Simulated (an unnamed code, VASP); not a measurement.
# AlAs: VASP beside the unnamed code

One calculation is typed for both programs; each brings its own data sets. How far apart do they land? The cell is generated by rule, not measured, and may not be a known phase. The cell is taken from a series of runs on this material, whose earlier steps may have relaxed, scaled, displaced or heated it; both programs get it as it stands.

Method: plane waves, with VASP 6.6.1 beside it; PBE, in the unnamed code.

**1. Set-up**

It takes space group Pm-3m (No. 221, cubic). The conventional cell has a = 3.289 Å, b = 3.289 Å, c = 3.289 Å, α = 90.00°, β = 90.00°, γ = 90.00°. Al has 8 As at 2.85 Å nearest. Nearest to As lie 8 Al at 2.85 Å. Farther neighbours are not listed.

As a file:

```cif
data_structure
_symmetry_space_group_name_H-M 'Pm-3m'
_symmetry_Int_Tables_number 221
_cell_length_a 3.2887
_cell_length_b 3.2887
_cell_length_c 3.2887
_cell_angle_alpha 90.000
_cell_angle_beta 90.000
_cell_angle_gamma 90.000
_cell_volume 35.57
loop_
_atom_site_label
_atom_site_type_symbol
_atom_site_symmetry_multiplicity
_atom_site_Wyckoff_symbol
_atom_site_fract_x
_atom_site_fract_y
_atom_site_fract_z
_atom_site_occupancy
Al1 Al 1 a 0.00000 0.00000 0.00000 1
As1 As 1 b 0.50000 0.50000 0.50000 1
```

**2. VASP: zone-centre phonons, PBE**

Second derivatives magnify differences that forces hide, and they need a tight electronic threshold.

Lines of VASP's logs that name or quote its potential files are left out.

INCAR reads:

```
SYSTEM = AlAs
PREC = Accurate
ENCUT = 500
EDIFF = 1E-08
NELM = 120
ISMEAR = 1
SIGMA = 0.2
LREAL = .FALSE.
ALGO = Normal
GGA = PE
NBANDS = 10
LORBIT = 11
LWAVE = .FALSE.
LCHARG = .FALSE.
ISIF = 2
IBRION = 8
LASPH = .TRUE.
GGA_COMPAT = .FALSE.
KPAR = 2
```

POSCAR reads:

```
AlAs
1.0
    3.2886624373      0.0000000000      0.0000000000
    0.0000000000      3.2886624373      0.0000000000
    0.0000000000      0.0000000000      3.2886624373
Al As
1 1
Direct
    0.0000000000      0.0000000000      0.0000000000
    0.5000000000      0.5000000000      0.5000000000
```

KPOINTS reads:

```
Automatic mesh
0
Gamma
12 12 12
0 0 0
```

The projector-augmented-wave data sets are Al and As (PBE family, release 64).

The run is started by

```bash
mpirun -np 2 vasp_std
```

Numbers of over 12 decimals in the logs are rounded to 6 here.

Output:

```text
[banner, memory and clock lines left out]
running    2 mpi-ranks, on    1 nodes
 distrk:  each k-point on    1 cores,    2 groups
 distr:  one band on    1 cores,    1 groups

 POSCAR found type information on POSCAR AlAs
 POSCAR found :  2 types and       2 ions
 LDA part: xc-table for (Slater+PW92), standard interpolation
 POSCAR, INCAR and KPOINTS ok, starting setup
 FFT: planning ... GRIDC
 FFT: planning ... GRID_SOFT
 FFT: planning ... GRID
 WAVECAR not read
 entering main loop
       N       E                     dE             d eps       ncg     rms          rms(c)
DAV:   1     0.118296609292E+02    0.11830E+02   -0.31304E+03  1696   0.601E+02
DAV:   2    -0.751623080653E+01   -0.19346E+02   -0.18674E+02  2146   0.848E+01
DAV:   3    -0.819045757436E+01   -0.67423E+00   -0.66499E+00  2106   0.163E+01
DAV:   4    -0.819354049024E+01   -0.30829E-02   -0.30826E-02  2056   0.125E+00
DAV:   5    -0.819356490471E+01   -0.24414E-04   -0.24415E-04  1956   0.108E-01    0.238E+00
DAV:   6    -0.815019366334E+01    0.43371E-01   -0.60145E-02  1928   0.972E-01    0.138E+00
DAV:   7    -0.813889175968E+01    0.11302E-01   -0.20954E-02  1946   0.662E-01    0.362E-01
DAV:   8    -0.813770867717E+01    0.11831E-02   -0.18788E-03  1842   0.238E-01    0.506E-02
DAV:   9    -0.813771059879E+01   -0.19216E-05   -0.87347E-05  1908   0.613E-02    0.317E-02
DAV:  10    -0.813771017259E+01    0.42619E-06   -0.17794E-06  1960   0.985E-03    0.450E-03
DAV:  11    -0.813771017387E+01   -0.12763E-08   -0.53742E-07  1876   0.318E-03    0.297E-03
DAV:  12    -0.813770985651E+01    0.31736E-06   -0.94331E-08  1860   0.165E-03    0.287E-04
DAV:  13    -0.813770989311E+01   -0.36605E-07   -0.28920E-09  1024   0.372E-04    0.106E-04
DAV:  14    -0.813770989350E+01   -0.38500E-09   -0.16169E-10   986   0.977E-05
   1 F= -.81377099E+01 E0= -.81372583E+01  d E =-.135485E-02
 Linear response reoptimize wavefunctions to high precision
DAV:   1    -0.813770988943E+01    0.40690E-08   -0.47905E-11  1088   0.423E-05
DAV:   2    -0.813770988944E+01   -0.10232E-10   -0.45975E-12   962   0.167E-05
 Linear response DOF=           2
 Linear response progress:
  Degree of freedom:   1/  2
       N       E                     dE             d eps       ncg     rms          rms(c)
RMM:   1    -0.547590988575E-02   -0.54759E-02    0.86732E-03  8056   0.485E-01
RMM:   2    -0.548614939987E-02   -0.10240E-04   -0.14332E-04  6166   0.821E-02    0.365E-02
RMM:   3    -0.548285447976E-02    0.32949E-05   -0.17881E-05  6335   0.230E-02    0.213E-02
RMM:   4    -0.550384482527E-02   -0.20990E-04   -0.10666E-05  6254   0.178E-02    0.573E-03
RMM:   5    -0.550055537777E-02    0.32894E-05   -0.40123E-07  6395   0.531E-03    0.454E-04
RMM:   6    -0.550026570065E-02    0.28968E-06   -0.66149E-09  6595   0.495E-04    0.335E-04
RMM:   7    -0.550022858675E-02    0.37114E-07   -0.53990E-10  6608   0.142E-04    0.245E-05
RMM:   8    -0.550024673242E-02   -0.18146E-07   -0.87206E-11  6797   0.277E-05    0.124E-05
RMM:   9    -0.550029162279E-02   -0.44890E-07   -0.10574E-09  6679   0.191E-05    0.681E-07
RMM:  10    -0.550029068449E-02    0.93830E-09    0.94893E-10  5283   0.119E-05    0.474E-07
 first order change of Fermi-energy   0.18238E-03
 force on displaced ion       1 direction 1 :  -1.103  -0.000   0.000
 Linear response progress:
  Degree of freedom:   2/  2
       N       E                     dE             d eps       ncg     rms          rms(c)
RMM:   1    -0.384270624453E-01   -0.38427E-01    0.74034E-02  8456   0.103E+00
RMM:   2    -0.391154466012E-01   -0.68838E-03   -0.35685E-04  6259   0.122E-01    0.446E-02
RMM:   3    -0.391859933743E-01   -0.70547E-04   -0.27443E-05  6418   0.256E-02    0.251E-02
RMM:   4    -0.393002396013E-01   -0.11425E-03   -0.20877E-05  6369   0.223E-02    0.512E-03
RMM:   5    -0.392909411374E-01    0.92985E-05   -0.61950E-07  6567   0.505E-03    0.918E-04
RMM:   6    -0.392927701466E-01   -0.18290E-05   -0.95329E-09  6693   0.600E-04    0.279E-04
RMM:   7    -0.392944810048E-01   -0.17109E-05   -0.18893E-09  6660   0.290E-04    0.222E-05
RMM:   8    -0.392944398410E-01    0.41164E-07    0.37716E-09  6940   0.647E-05    0.134E-05
RMM:   9    -0.392943486664E-01    0.91175E-07    0.79323E-09  6924   0.452E-05    0.900E-07
RMM:  10    -0.392943520784E-01   -0.34121E-08    0.17078E-08  5834   0.373E-05    0.408E-07
 first order change of Fermi-energy  -0.22369E-03
 force on displaced ion       2 direction 1 :  -1.108  -0.000  -0.000
 Linear response finished
```

Hardware: 2 MPI ranks of Intel Xeon Platinum 8375C at 2.90GHz (Ice Lake), shared host.

From OUTCAR (step 2):

```text
ion  position               nearest neighbor table
   1  0.000  0.000  0.000-   2 2.85   2 2.85   2 2.85   2 2.85   2 2.85   2 2.85   2 2.85   2 2.85

  LATTYP: Found a simple cubic cell.
 ALAT       =     3.2886624373

 Subroutine GETGRP returns: Found 48 space group operations
 (whereof 48 operations were pure point group operations)

The static configuration has the point symmetry O_h .

 Found     84 irreducible k-points:

   k-points           NKPTS =     84   k-points in BZ     NKDIM =     84   number of bands    NBANDS=     10

   dimension x,y,z NGX =    24 NGY =   24 NGZ =   24
   dimension x,y,z NGXF=    48 NGYF=   48 NGZF=   48

   ENCUT  =  500.0 eV  36.75 Ry    6.06 a.u.   6.00  6.00  6.00*2*pi/ulx,y,z

   NELECT =       8.0000    total number of electrons

 k-points in reciprocal lattice and weights: Automatic mesh
   0.00000000  0.00000000  0.00000000       0.001
   0.08333333  0.00000000  0.00000000       0.003
   0.16666667  0.00000000  0.00000000       0.003
   0.25000000  0.00000000  0.00000000       0.003
   0.33333333  0.00000000  0.00000000       0.003
   0.41666667  0.00000000  0.00000000       0.003
   0.50000000  0.00000000  0.00000000       0.002
   0.08333333  0.08333333  0.00000000       0.007
   0.16666667  0.08333333  0.00000000       0.014
[...]
0.50000000  0.50000000  0.41666667       0.003
   0.50000000  0.50000000  0.50000000       0.001

 average (electrostatic) potential at core
       1 -73.8662       2 -47.7563

  Total        0.0254819      0.0254819      0.0254819      0.0000000     -0.0000000      0.0000000
  in kB        1.1478495      1.1478495      1.1478495      0.0000000     -0.0000000      0.0000000
  external PRESSURE =       1.1478495 kB  Pullay stress =       0.0000000 kB

  energy-cutoff  :      500.00
  volume of cell :       35.57
      direct lattice vectors                 reciprocal lattice vectors
     3.288662437  0.000000000  0.000000000     0.304074991  0.000000000  0.000000000
     0.000000000  3.288662437  0.000000000     0.000000000  0.304074991  0.000000000
     0.000000000  0.000000000  3.288662437     0.000000000  0.000000000  0.304074991

 POSITION                                       TOTAL-FORCE (eV/Angst)
 -----------------------------------------------------------------------------------
      0.00000      0.00000      0.00000         0.000000      0.000000      0.000000
      1.64433      1.64433      1.64433         0.000000      0.000000      0.000000
 -----------------------------------------------------------------------------------
    total drift:                                0.000000     -0.000000     -0.000000

 Eigenvectors and eigenvalues of the dynamical matrix
 ----------------------------------------------------

   1 f  =    3.688870 THz    23.177854 2PiTHz  123.047460 cm-1    15.255934 meV
             X         Y         Z           dx          dy          dz
      0.000000  0.000000  0.000000     0.856988   -0.000000   -0.000000
      1.644331  1.644331  1.644331    -0.515336    0.000000    0.000000

   2 f  =    3.688870 THz    23.177854 2PiTHz  123.047460 cm-1    15.255934 meV
             X         Y         Z           dx          dy          dz
      0.000000  0.000000  0.000000     0.000000    0.856988   -0.000000
      1.644331  1.644331  1.644331     0.000000   -0.515336    0.000000

   3 f  =    3.688870 THz    23.177854 2PiTHz  123.047460 cm-1    15.255934 meV
             X         Y         Z           dx          dy          dz
      0.000000  0.000000  0.000000    -0.000000   -0.000000   -0.856988
      1.644331  1.644331  1.644331     0.000000    0.000000    0.515336

   4 f/i=    0.003342 THz     0.020999 2PiTHz    0.111480 cm-1     0.013822 meV
             X         Y         Z           dx          dy          dz
      0.000000  0.000000  0.000000     0.000000    0.515336   -0.000000
      1.644331  1.644331  1.644331     0.000000    0.856988    0.000000

   5 f/i=    0.003342 THz     0.020999 2PiTHz    0.111480 cm-1     0.013822 meV
             X         Y         Z           dx          dy          dz
      0.000000  0.000000  0.000000    -0.000000   -0.000000   -0.515336
      1.644331  1.644331  1.644331     0.000000    0.000000   -0.856988

   6 f/i=    0.003342 THz     0.020999 2PiTHz    0.111480 cm-1     0.013822 meV
             X         Y         Z           dx          dy          dz
      0.000000  0.000000  0.000000     0.515336   -0.000000   -0.000000
      1.644331  1.644331  1.644331     0.856988    0.000000    0.000000

 ELASTIC MODULI CONTR FROM IONIC RELAXATION (kBar)
 Direction    XX          YY          ZZ          XY          YZ          ZX
 --------------------------------------------------------------------------------
 XX           0.0000      0.0000      0.0000      0.0000      0.0000      0.0000
 YY           0.0000      0.0000      0.0000      0.0000      0.0000      0.0000
 ZZ           0.0000      0.0000      0.0000      0.0000      0.0000      0.0000
 XY           0.0000      0.0000      0.0000      0.0000      0.0000      0.0000
 YZ           0.0000      0.0000      0.0000      0.0000      0.0000      0.0000
 ZX           0.0000      0.0000      0.0000      0.0000      0.0000      0.0000
 --------------------------------------------------------------------------------
```

**3. The unnamed code: zone-centre phonons, PBE**

The unnamed code runs on its PAW soft_1 files.

The same cell, functional, mesh and smearing now go to the unnamed code, which takes its cutoff from its data sets.

input.yaml reads:

```yaml
crystal:
  lattice:
    - [3.2886624373, 0.0, 0.0]
    - [0.0, 3.2886624373, 0.0]
    - [0.0, 0.0, 3.2886624373]
  atoms:
    - { symbol: Al, position: [0.0, 0.0, 0.0] }
    - { symbol: As, position: [0.5, 0.5, 0.5] }
kpoints:
  mp_grid: { grid: [12, 12, 12] }
hamiltonian:
  xc: pbe
  pseudopotentials: { kind: paw, paw: { folder: soft_1 } }
scf:
  occupations: { method: methfessel_paxton, width: 0.2 }
output:
  eigenvalues: true
phonons:
  method: dfpt
```

The run is started by

```bash
dft run input.yaml --threads 4 --pin off --max-ram 10240MiB --backend cpu --events-out ev --progress --plain --runs-dir out
```

Output:

```text
Engine: dft, x86_64-unknown-linux-gnu
Pseudopotentials: kind: paw
Pseudopotential: Al, paw, valence charge 3, recommended cutoff 420 eV (normal), soft_1/Al.paw
Pseudopotential: As, paw, valence charge 15, recommended cutoff 420 eV (normal), soft_1/As.paw
Functional definition: PBE
  parameter kappa = 0.804
  parameter beta = 0.066725
  exchange = pbe_x(kappa = kappa, mu = beta*pi^2/3)
  correlation = pbe_c(beta = beta)
Crystal: 2 atoms, lattice volume = 35.568 Å³
Basis set: ecut = 420 eV, 739 PW (Γ), exchange–correlation on 48×48×48 points (8 copies of the dense FFT grid, shifted against one another)
Bands: 13, of which v1, the nominal top of the filled ones, is band 9 counted from 1 (8 counted from 0)
Symmetry: 48 space group operations
k-points: 196 of 1728 (irreducible under 8 space group operations, time reversal used)
Non-local potential: Al, projectors of the file, l = 0: 2, l = 1: 2, l = 2: 1
Non-local potential: As, projectors of the file, l = 0: 2, l = 1: 2, l = 2: 3, l = 3: 1
PAW form: soft (Blöchl's): semilocal exchange-correlation on the pseudo side does not see the compensation charge
PAW one-centre angular grid: Al, 110 points (default); XC on 64 Gauss nodes
PAW one-centre angular grid: As, 590 points (default); XC on 64 Gauss nodes
Initial density: superposition of atomic densities (chi_scale 0.1, normalization cell, long waves kept (reshape's long-wave potential 0.00 eV rms))
Initial wavefunctions: pseudopotential atomic-orbital guess
Functional: x = pbe(κ = 0.804, μ = 0.219515), c = pbe(β = 0.066725)
SCF iter   1: F=—  HF=-5393.396602 eV  |F-HF|=—  |Δ(HF+E_count)|=         —  Δρ=1.84e-2  dr2=1.13e-1  ethr=3.10e-3  ⟨swp⟩=5.1  Hψ=29631  notcnv=0  defer=4
automatic band count: the SCF goes on with 17 bands, as 13 were too few: the levels above may hold too much charge
preconditioner: auto → none  [metal: Δε(μ)=0.062 eV  Ē_g=13.396 eV  σ=0.200 eV  W_gap=0.25  n_scr=6 (ndim 8)  ℏωp=17.6 eV  f_vac=0.000  D(μ)=1.23/eV (n_scr^D=6)  sad-step TF]
SCF iter   2: F=—  HF=-5393.386700 eV  |F-HF|=—  |Δ(HF+E_count)|=   9.90e-3  S|Δr|=    0.00e0  Δρ=1.22e-2  dr2=5.39e-2  ethr=6.27e-4  ⟨swp⟩=1.8  Hψ=5193  notcnv=0  defer=349
SCF iter   3: F=—  HF=-5393.367077 eV  |F-HF|=—  |Δ(HF+E_count)|=   1.96e-2  S|Δr|=    0.00e0  Δρ=1.52e-3  dr2=1.32e-3  ethr=2.99e-4  ⟨swp⟩=2.7  Hψ=4353  notcnv=0  defer=349
SCF iter   4: F=—  HF=-5393.366767 eV  |F-HF|=—  |Δ(HF+E_count)|=   3.10e-4  S|Δr|=    0.00e0  Δρ=5.28e-4  dr2=8.27e-5  ethr=7.36e-6  ⟨swp⟩=2.3  Hψ=3833  notcnv=0  defer=349
SCF iter   5: F=—  HF=-5393.366775 eV  |F-HF|=—  |Δ(HF+E_count)|=   7.96e-6  S|Δr|=    0.00e0  Δρ=1.04e-4  dr2=2.02e-6  ethr=4.60e-7  ⟨swp⟩=2.0  Hψ=4594  notcnv=0  defer=349
SCF iter   6: F=—  HF=-5393.366774 eV  |F-HF|=—  |Δ(HF+E_count)|=   9.75e-7  S|Δr|=    0.00e0  Δρ=3.44e-5  dr2=4.90e-7  ethr=1.12e-8  ⟨swp⟩=2.0  Hψ=4630  notcnv=0  defer=352
SCF iter   7: F=—  HF=-5393.366774 eV  |F-HF|=—  |Δ(HF+E_count)|=   1.36e-7  S|Δr|=    0.00e0  Δρ=3.96e-6  dr2=4.35e-9  ethr=2.72e-9  ⟨swp⟩=2.0  Hψ=4511  notcnv=0  defer=352
SCF iter   8: F=-5393.366774 eV  HF=-5393.366774 eV  |F-HF|=1.82e-12  |Δ(HF+E_count)|=  5.68e-10  S|Δr|=    0.00e0  Δρ=1.56e-7  dr2=5.33e-12  ethr=1.00e-12  ⟨swp⟩=8.6  Hψ=18751  notcnv=0
SCF 1 converged in 8 iterations: F = -5393.366774 eV  dr2 = 5.33e-12
  greatest PAW one-centre occupation: 0.999 electrons in one spin orbital (limit 2), on the As atom at site 1 (counted from 0), in its partial waves of l = 2
DFPT response loops at Γ: preconditioner auto → Kerker (q_TF=auto, 2.436 Å⁻¹) (partly filled bands, converged f_vac=0.000); β = 1.00, the filter's whole step (`scf.mixing.beta` (0.50) is not read by the response loops under this deck's `scf.mixing.preconditioner`; to damp them name `kerker` or `kerker_dos`, under which they read `scf.mixing.beta`, and type it under 1.00, their step now; both keys bind the ground state too); Broyden in place of MSR1
SCF converged after 8 iterations
Stability not checked: this state was not tested for a lower state beside it, because cold or Methfessel-Paxton smearing, or corrected tetrahedra, fill the levels in a way that the test cannot read (fill_not_monotonic; see scf.lower_state_search)
Free energy (F): -5393.366774 eV
Harris-Foulkes:  -5393.366774 eV  (|F-HF|=1.82e-12)
Internal energy: -5393.365349 eV  (E = F + TS)
E sigma→0 (E₀):  -5393.366418 eV
Entropy (-TS):   -0.001425 eV (-0.712 meV/atom)
Fermi energy:    10.069525 eV
--- Per-component energies (eV) ---
  E_band       = -220.822237
  E_kinetic    = 118.864231
  E_local      = -2115.953534  (includes V_loc(G=0)·N_el)
  E_nonlocal   = -383.100891
  E_hartree    = 1189.008197
  E_xc         = -107.921322
  E_vxc        = -102.751989  (∫ρ·V_xc dr)
  E_paw        = -2482.724523  (= ΣΔE_a)
  E_vpaw       = -115.896550  (= ΣTr[D̂ρ^β])
  E_aug_tail   = -0.000014  (compensation charges beyond the density's cutoff)
  E_ewald      = -1611.537493
  E_smearing   = -0.001425  (= −TS)
  E_closure    = -0.000000  (closes the sum)
  Σ components = -5393.366774   (vs F -5393.366774, Δ=0.00e0)
--- Band table (eV; the first three rows and the last of 196) ---
  k-point 0: bands = [... 5 lower, -3.7836, 9.2892, 9.2892, 9.2892, 9.4619, 13.4018, 13.4018, 20.5074, ... 4 higher]
  k-point 1: bands = [... 5 lower, -3.7009, 7.8698, 9.3663, 9.3663, 10.3325, 13.4948, 14.1909, 19.9259, ... 4 higher]
  k-point 2: bands = [... 5 lower, -3.4570, 6.2069, 9.5925, 9.5925, 10.8792, 13.7738, 15.9629, 18.7072, ... 4 higher]
  k-point 195: bands = [... 5 lower, 1.2469, 6.6055, 6.6055, 6.6055, 9.3300, 9.3300, 9.3300, 9.9330, ... 4 higher]
--- Phonons (Γ-DFPT): 2 representative perturbations + reference, on 196 of 1728 k-points (Σ response iterations 6) ---
  k mesh reduced under 8 symmetry operations, with k and −k counted as one. Each operation leaves every solved perturbation unchanged. A smaller set is not used because it would not reduce the number of displacements times k-points to solve
  ASR residual: 5.849e-5 → 0.000e0 eV/Å²; symmetrization residual: 2.363e-6 eV/Å²
  ASR residual per site (eV/Å²): 1.00e-5 5.85e-5
  Γ frequencies (cm⁻¹): 0.00 0.00 0.00 121.07 121.07 121.07
  non-analytic LO–TO correction: not included (Born effective charges unavailable; polar crystals: no LO–TO splitting at Γ)
```

It took 5.4 s on 4 threads of Intel Xeon Platinum 8488C (Sapphire Rapids), shared host; peak memory 0.63 GiB.

The column dr2 measures how far the density is from self-consistency, as an energy; F and HF (Harris–Foulkes) agree once it is small.

**4. Differences**

Known differences besides the potentials themselves: the data sets hold 18 valence electrons in the unnamed code (on its PAW soft_1 files) and 8 in VASP; the cutoff is 420 eV in the unnamed code and 500 eV in VASP. Total energies have different zeros and are not compared.

Both answers:

| quantity | unnamed code | VASP | difference |
| --- | --- | --- | --- |
| optical mode 1 to 3 (cm⁻¹) | 121.1 | 123.0 | -1.61 % |

Modes are paired by rising frequency, not by their patterns, so a pair may set unlike modes beside each other; they are those without the splitting of longitudinal modes.

[end of part 1 of 2]

[Lines on the potential files, build, host, timing and source positions are cut from VASP's logs without a mark.]

[Logs are printed without paths, hosts, clocks, repeated set-up lines and the standing remarks that a program may print on its own settings, such as how far it seeks lower states.]

[Hosts, paths, dates, database ids (printed as entryN), source tags and the programs' standing remarks are cut or masked in the printed files.]

[VASP runs that did not converge can be left out without a line of their own.]
